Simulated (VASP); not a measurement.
# ZnS in VASP: how settings move the PBE single point

The PBE single point of zincblende ZnS, under -4.0 % biaxial strain in the (111) plane, free along [111] is repeated with altered inputs. Which of them can be trusted?

Program: VASP 6.6.1. PAW datasets, plane waves. Spin-unpolarised throughout; all numbers are computed.

### 1 The system as given

The cell comes from an earlier relaxation with r2SCAN in another program, then strained, with the atoms relaxed again.

The symmetry is R3m (No. 160, trigonal); a = 3.658 Å, c = 9.580 Å in the conventional setting, 18.50 Å³ an atom. Zn has 4 S at 2.29–2.31 Å; S has 4 Zn at 2.29–2.31 Å.

Coordinates:

```xyz
2
Lattice="0.1195 2.7058 2.7058 2.7058 0.1195 2.7058 2.7058 2.7058 0.1195" Properties=species:S:1:pos:R:3 pbc="T T T"
Zn    0.0238    0.0238    0.0238
S     1.3590    1.3590    1.3590
```

### 2 The reference run

Input file INCAR:

```
ENCUT = 520.000000
SIGMA = 0.020000
EDIFF = 1.00e-07
GGA = PE
PREC = Accurate
IBRION = -1
ISIF = 2
ISMEAR = -1
NBANDS = 16
NELM = 120
NSW = 0
LASPH = .TRUE.
LCHARG = .FALSE.
LWAVE = .FALSE.
LREAL = .FALSE.
```

Input file KPOINTS:

```
KPOINTS created by Atomic Simulation Environment
0
Gamma
8 8 8
0 0 0
```

Input file POSCAR:

```
Zn S
 1.0000000000000000
     0.1194525264000000    2.7057749247000000    2.7057749247000000
     2.7057749247000000    0.1194525264000000    2.7057749247000000
     2.7057749247000000    2.7057749247000000    0.1194525264000000
 Zn  S
   1   1
Cartesian
  0.0237799178023345  0.0237799178023345  0.0237799178023345
  1.3589706761476661  1.3589706761476661  1.3589706761476661
```

A file KPOINTS_OPT adds named points for the levels; it doesn't enter the self-consistent loop.

Potentials: the recommended PBE PAW datasets, 18 valence electrons.

The run is started by

```sh
mpirun -np 1 vasp_std
```

The closing lines of the self-consistent loop in OSZICAR:

```text
DAV:  12    -0.674480102284E+01   -0.85201E-06   -0.28405E-06  2752   0.173E-02    0.591E-03
DAV:  13    -0.674480120683E+01   -0.18398E-06   -0.43653E-07  2488   0.900E-03    0.205E-03
DAV:  14    -0.674480119774E+01    0.90913E-08   -0.30422E-08  2136   0.341E-03
   1 F= -.67448012E+01 E0= -.67448012E+01  d E =-.254245E-10
```

Wall time 38 s (1 MPI rank of Intel Xeon Platinum 8488C, shared host); peak memory 0.2 GiB.

Values of the reference: energy (σ→0) -6.7448 eV, pressure 7.29 GPa, gap on the mesh 2.13 eV.

### 3 Try 1

INCAR, as its differences from that of step 2:

```diff
@@ -14,2 +14,3 @@
 LWAVE = .FALSE.
-LREAL = .FALSE.
+LREAL = Auto
+BMIX = 2.0
```

KPOINTS is that of step 2.

POSCAR is that of step 2.

The run is started by

```sh
mpirun -np 1 vasp_std
```

Standard output, without the iteration lines:

```text
POSCAR found type information on POSCAR ZnS
 POSCAR found :  2 types and       2 ions
 -----------------------------------------------------------------------------
|                                                                             |
|                                                                             |
|     You have a (more or less) 'small supercell' and for smaller cells       |
|     it is recommended to use the reciprocal-space projection scheme!        |
|     The real-space optimization is not efficient for small cells and it     |
|     is also less accurate ...                                               |
|     Therefore, set LREAL=.FALSE. in the INCAR file.                         |
|                                                                             |
 -----------------------------------------------------------------------------

 LDA part: xc-table for (Slater+PW92), standard interpolation
 POSCAR, INCAR and KPOINTS ok, starting setup
 FFT: planning ... GRIDC
 FFT: planning ... GRID_SOFT
 FFT: planning ... GRID
 WAVECAR not read
 entering main loop
```

OSZICAR:

```text
N       E                     dE             d eps       ncg     rms          rms(c)
DAV:   1     0.911775163553E+02    0.91178E+02   -0.89500E+03  2088   0.138E+03
DAV:   2    -0.149945761957E+01   -0.92677E+02   -0.86366E+02  2440   0.266E+02
DAV:   3    -0.712831898808E+01   -0.56289E+01   -0.56084E+01  2560   0.637E+01
DAV:   4    -0.718671811927E+01   -0.58399E-01   -0.58387E-01  2600   0.677E+00
DAV:   5    -0.718735606679E+01   -0.63795E-03   -0.63794E-03  2576   0.678E-01    0.775E+00
DAV:   6    -0.683965749691E+01    0.34770E+00   -0.41215E-01  3048   0.234E+01    0.565E+00
DAV:   7    -0.674096854187E+01    0.98689E-01   -0.31028E-01  3184   0.574E+00    0.169E+00
DAV:   8    -0.674395107059E+01   -0.29825E-02   -0.51819E-02  2376   0.171E+00    0.836E-01
DAV:   9    -0.674527422002E+01   -0.13231E-02   -0.55421E-03  2392   0.963E-01    0.651E-01
DAV:  10    -0.674499266609E+01    0.28155E-03   -0.57697E-04  2336   0.489E-01    0.286E-01
DAV:  11    -0.674540604723E+01   -0.41338E-03   -0.50880E-04  2312   0.145E-01    0.104E-01
DAV:  12    -0.674541000042E+01   -0.39532E-05   -0.31400E-05  2760   0.111E-01    0.397E-02
DAV:  13    -0.674542650899E+01   -0.16509E-04   -0.26360E-05  2496   0.353E-02    0.180E-02
DAV:  14    -0.674542594358E+01    0.56540E-06   -0.15532E-06  3096   0.120E-02    0.688E-03
DAV:  15    -0.674542602493E+01   -0.81341E-07   -0.47851E-07  2608   0.690E-03
   1 F= -.67454260E+01 E0= -.67454260E+01  d E =-.256129E-10
```

OUTCAR, selected sections:

```text
k-points           NKPTS =     65   k-points in BZ     NKDIM =     65   number of bands    NBANDS=     16

   NELECT =      18.0000    total number of electrons

   dimension x,y,z NGX =    28 NGY =   28 NGZ =   28
   dimension x,y,z NGXF=    56 NGYF=   56 NGZF=   56

  energy-cutoff  :      520.00
  volume of cell :       37.00
      direct lattice vectors                 reciprocal lattice vectors
     0.119452526  2.705774925  2.705774925    -0.197499914  0.189149484  0.189149484
     2.705774925  0.119452526  2.705774925     0.189149484 -0.197499914  0.189149484
     2.705774925  2.705774925  0.119452526     0.189149484  0.189149484 -0.197499914

 k-points in reciprocal lattice and weights: KPOINTS created by Atomic Simulation Env
   0.00000000  0.00000000  0.00000000       0.002
   0.12500000 -0.00000000 -0.00000000       0.012
   0.25000000 -0.00000000 -0.00000000       0.012
   0.37500000  0.00000000  0.00000000       0.012
   0.50000000 -0.00000000 -0.00000000       0.006
   0.12500000  0.12500000  0.00000000       0.012
   0.25000000  0.12500000 -0.00000000       0.023
   0.37500000  0.12500000  0.00000000       0.023
[... 57 more k-points ...]

 E-fermi :   3.2481

 k-point     1 :       0.0000    0.0000    0.0000
  band No.  band energies     occupation
      1     -10.8672      2.00000
      2      -3.9248      2.00000
      3      -3.8546      2.00000
      4      -3.8546      2.00000
      5      -3.3112      2.00000
      6      -3.3112      2.00000
      7       2.4248      2.00000
      8       2.8760      2.00000
      9       2.8760      2.00000
     10       5.0054      0.00000
     11       8.6373      0.00000
     12       9.4181      0.00000
     13       9.4181      0.00000
     14      14.5853      0.00000
     15      14.5853      0.00000
     16      14.9886      0.00000

 k-point     2 :       0.1250   -0.0000   -0.0000
  band No.  band energies     occupation
      1     -10.7309      2.00000
      2      -3.9064      2.00000
      3      -3.8519      2.00000
      4      -3.8335      2.00000
      5      -3.3160      2.00000
      6      -3.3113      2.00000
      7       1.6566      2.00000
      8       2.3294      2.00000
      9       2.7059      2.00000
     10       5.7539      0.00000
     11       9.0180      0.00000
     12       9.2626      0.00000
     13       9.6588      0.00000
     14      13.7810      0.00000
     15      14.0399      0.00000
     16      15.7406      0.00000

 k-point     3 :       0.2500   -0.0000   -0.0000
  band No.  band energies     occupation
      1     -10.3719      2.00000
      2      -3.8684      2.00000
      3      -3.7980      2.00000
      4      -3.7900      2.00000
      5      -3.3181      2.00000
      6      -3.3009      2.00000
      7      -0.1522      2.00000
      8       1.9512      2.00000
      9       2.3398      2.00000
     10       6.2020      0.00000
     11       9.3508      0.00000
     12       9.8956      0.00000
     13      10.0925      0.00000
     14      13.3760      0.00000
     15      14.0671      0.00000
     16      15.0269      0.00000

[... the tables of k-points 4 to 65 left out ...]

  Total        1.6739239      1.6739239      1.6739239     -0.5247261     -0.5247261     -0.5247261
  in kB       72.4898361     72.4898361     72.4898361    -22.7234387    -22.7234387    -22.7234387
  external PRESSURE =      72.4898361 kB  Pullay stress =       0.0000000 kB

 POSITION                                       TOTAL-FORCE (eV/Angst)
 -----------------------------------------------------------------------------------
      0.02378      0.02378      0.02378         0.012622      0.012622      0.012622
      1.35897      1.35897      1.35897        -0.012622     -0.012622     -0.012622
 -----------------------------------------------------------------------------------
    total drift:                                0.001404      0.001404      0.001404

  FREE ENERGIE OF THE ION-ELECTRON SYSTEM (eV)
  ---------------------------------------------------
  free  energy   TOTEN  =        -6.7454260249 eV

  energy  without entropy=       -6.7454260249  energy(sigma->0) =       -6.74542602
```

It took 65 s on 1 MPI rank of Intel Xeon Platinum 8488C, shared host; peak memory 0.17 GiB.

Changed: LREAL = Auto, BMIX = 2. The run ends normally. Against the reference the energy moves by -0.3 meV/atom.

### 4 Try 2

INCAR, as its differences from that of step 2:

```diff
@@ -14,2 +14,2 @@
 LWAVE = .FALSE.
-LREAL = .FALSE.
+LREAL = Auto
```

Input file KPOINTS:

```
KPOINTS created by Atomic Simulation Environment
0
Monkhorst-Pack
8 8 8
0 0 0
```

POSCAR is that of step 2.

The run is started by

```sh
mpirun -np 1 vasp_std
```

Printed to the terminal (iteration lines stand in OSZICAR):

```text
POSCAR found type information on POSCAR ZnS
 POSCAR found :  2 types and       2 ions
 -----------------------------------------------------------------------------
|                                                                             |
|                                                                             |
|     You have a (more or less) 'small supercell' and for smaller cells       |
|     it is recommended to use the reciprocal-space projection scheme!        |
|     The real-space optimization is not efficient for small cells and it     |
|     is also less accurate ...                                               |
|     Therefore, set LREAL=.FALSE. in the INCAR file.                         |
|                                                                             |
 -----------------------------------------------------------------------------

 LDA part: xc-table for (Slater+PW92), standard interpolation
 POSCAR, INCAR and KPOINTS ok, starting setup
 FFT: planning ... GRIDC
 FFT: planning ... GRID_SOFT
 FFT: planning ... GRID
 WAVECAR not read
 entering main loop
```

OSZICAR:

```text
N       E                     dE             d eps       ncg     rms          rms(c)
DAV:   1     0.906244125015E+02    0.90624E+02   -0.90359E+03  1920   0.138E+03
DAV:   2    -0.139090005719E+01   -0.92015E+02   -0.86452E+02  2208   0.265E+02
DAV:   3    -0.712890650136E+01   -0.57380E+01   -0.57163E+01  2384   0.648E+01
DAV:   4    -0.718682900498E+01   -0.57923E-01   -0.57909E-01  2328   0.664E+00
DAV:   5    -0.718747264911E+01   -0.64364E-03   -0.64363E-03  2432   0.678E-01    0.776E+00
DAV:   6    -0.677016241034E+01    0.41731E+00   -0.74958E-01  2880   0.313E+01    0.598E+00
DAV:   7    -0.674628127016E+01    0.23881E-01   -0.28081E-01  2344   0.493E+00    0.295E+00
DAV:   8    -0.674541528645E+01    0.86598E-03   -0.62678E-03  2528   0.117E+00    0.774E-01
DAV:   9    -0.674552990551E+01   -0.11462E-03   -0.14955E-03  2304   0.299E-01    0.882E-02
DAV:  10    -0.674565596143E+01   -0.12606E-03   -0.17325E-04  2456   0.977E-02    0.423E-02
DAV:  11    -0.674567580944E+01   -0.19848E-04   -0.40197E-05  2232   0.512E-02    0.101E-02
DAV:  12    -0.674567668278E+01   -0.87333E-06   -0.28868E-06  2600   0.171E-02    0.546E-03
DAV:  13    -0.674567685890E+01   -0.17612E-06   -0.41409E-07  2368   0.894E-03    0.214E-03
DAV:  14    -0.674567685046E+01    0.84383E-08   -0.28825E-08  1920   0.349E-03
   1 F= -.67456769E+01 E0= -.67456769E+01  d E =-.160540E-10
```

OUTCAR, selected sections:

```text
k-points           NKPTS =     60   k-points in BZ     NKDIM =     60   number of bands    NBANDS=     16

   NELECT =      18.0000    total number of electrons

   dimension x,y,z NGX =    28 NGY =   28 NGZ =   28
   dimension x,y,z NGXF=    56 NGYF=   56 NGZF=   56

  energy-cutoff  :      520.00
  volume of cell :       37.00
      direct lattice vectors                 reciprocal lattice vectors
     0.119452526  2.705774925  2.705774925    -0.197499914  0.189149484  0.189149484
     2.705774925  0.119452526  2.705774925     0.189149484 -0.197499914  0.189149484
     2.705774925  2.705774925  0.119452526     0.189149484  0.189149484 -0.197499914

 k-points in reciprocal lattice and weights: KPOINTS created by Atomic Simulation Env
   0.06250000  0.06250000  0.06250000       0.004
   0.18750000  0.06250000  0.06250000       0.012
   0.31250000  0.06250000  0.06250000       0.012
   0.43750000  0.06250000  0.06250000       0.012
  -0.43750000  0.06250000  0.06250000       0.012
  -0.31250000  0.06250000  0.06250000       0.012
  -0.18750000  0.06250000  0.06250000       0.012
  -0.06250000  0.06250000  0.06250000       0.012
[... 52 more k-points ...]

 E-fermi :   3.2342

 k-point     1 :       0.0625    0.0625    0.0625
  band No.  band energies     occupation
      1     -10.8380      2.00000
      2      -3.9261      2.00000
      3      -3.8492      2.00000
      4      -3.8492      2.00000
      5      -3.3120      2.00000
      6      -3.3120      2.00000
      7       2.0394      2.00000
      8       2.8377      2.00000
      9       2.8377      2.00000
     10       5.3495      0.00000
     11       8.6280      0.00000
     12       9.4849      0.00000
     13       9.4849      0.00000
     14      14.4187      0.00000
     15      14.4187      0.00000
     16      15.2010      0.00000

 k-point     2 :       0.1875    0.0625    0.0625
  band No.  band energies     occupation
      1     -10.6665      2.00000
      2      -3.9103      2.00000
      3      -3.8301      2.00000
      4      -3.8259      2.00000
      5      -3.3191      2.00000
      6      -3.3094      2.00000
      7       1.1885      2.00000
      8       2.0706      2.00000
      9       2.7229      2.00000
     10       6.1900      0.00000
     11       8.9559      0.00000
     12       9.6089      0.00000
     13       9.6752      0.00000
     14      13.5653      0.00000
     15      13.9524      0.00000
     16      16.0507      0.00000

 k-point     3 :       0.3125    0.0625    0.0625
  band No.  band energies     occupation
      1     -10.2905      2.00000
      2      -3.8494      2.00000
      3      -3.7817      2.00000
      4      -3.7756      2.00000
      5      -3.3105      2.00000
      6      -3.3056      2.00000
      7      -0.4398      2.00000
      8       1.5118      2.00000
      9       2.3658      2.00000
     10       6.4832      0.00000
     11       9.5936      0.00000
     12       9.8692      0.00000
     13      10.2428      0.00000
     14      13.7213      0.00000
     15      13.9093      0.00000
     16      15.2667      0.00000

[... the tables of k-points 4 to 60 left out ...]

  Total        1.6835213      1.6835213      1.6835213     -0.5253642     -0.5253642     -0.5253642
  in kB       72.9054552     72.9054552     72.9054552    -22.7510740    -22.7510740    -22.7510740
  external PRESSURE =      72.9054552 kB  Pullay stress =       0.0000000 kB

 POSITION                                       TOTAL-FORCE (eV/Angst)
 -----------------------------------------------------------------------------------
      0.02378      0.02378      0.02378         0.012786      0.012786      0.012786
      1.35897      1.35897      1.35897        -0.012786     -0.012786     -0.012786
 -----------------------------------------------------------------------------------
    total drift:                                0.001407      0.001407      0.001407

  FREE ENERGIE OF THE ION-ELECTRON SYSTEM (eV)
  ---------------------------------------------------
  free  energy   TOTEN  =        -6.7456768505 eV

  energy  without entropy=       -6.7456768504  energy(sigma->0) =       -6.74567685
```

Wall time 45 s (1 MPI rank of Intel Xeon Platinum 8488C, shared host); peak memory 0.17 GiB.

Changed: LREAL = Auto, shifted mesh. The run ends normally. Against the reference the energy moves by -0.4 meV/atom; the gap on the mesh goes from 2.13 to 2.51 eV.

[end of part 1 of 2]
